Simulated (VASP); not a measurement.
Set up this calculation in VASP 6.6.1, as the native input.

* Task: single point
* Functional: PBE
* Potentials or basis: VASP PAW PBE potentials, release 64 (Ca_sv, Sb)
* Cutoff: 520 eV
* k mesh: 15 × 15 × 1
* Occupations: gaussian, width 0.1 eV
* Spin: no spin polarisation
* Dipole correction: yes
* Further INCAR settings: ALGO = Fast; EDIFF = 1e-07; NBANDS = 17

The structure of CaSb2 lies in POSCAR:

```
CaSb2
1.0
    3.5229711900     -0.0000002192      0.0000000000
   -1.7614854052      3.0509826569      0.0000000000
    0.0000000000      0.0000000000     33.2022781496
Ca Sb
1 2
Direct
    0.0000000000      0.0000000000      0.2710657371
    0.6666666667      0.3333333333      0.3486716466
    0.3333333333      0.6666666667      0.1934598276
```

The cell was built by a generator and needn't be a form met in nature.

The cell isn't the ideal one: species swapped into a sheet of the LaSb2 type.

One way to write it, as run:

INCAR

```
PREC = Accurate ; ENCUT = 520
EDIFF = 1E-7 ; ISMEAR = 0
SIGMA = 0.1 ; LREAL = F
LASPH = T ; NELM = 100
ALGO = Fast ; ISIF = 2
LWAVE = F ; LCHARG = T
LDIPOL = T ; IDIPOL = 3
DIPOL = 0.5 0.5 0.271 ; GGA = PE
LELF = T ; LVHAR = T
LVACPOTAV = T ; NBANDS = 17
```

KPOINTS

```
Automatic mesh
0
Gamma
  15 15 1
```

Potentials or basis: VASP PAW PBE potentials, release 64 (Ca_sv, Sb).

Run with:

```console
$ cat potpaw_PBE.64/Ca_sv/POTCAR potpaw_PBE.64/Sb/POTCAR > POTCAR
$ mpirun -np 1 vasp_std > vasp.out
```

Results of the run:

```yaml
Largest_force: 0.034 eV/Å
Band_gap_on_the_k_mesh: none (metal or under the smearing width)
Work_function_of_the_upper_face: 5.23 eV
Work_function_of_the_lower_face: 5.23 eV
```

Wall time 7.3 min on 1 thread of Intel(R) Xeon(R) Platinum 8488C (Sapphire Rapids) (shared host), peak memory 0.55 GiB.
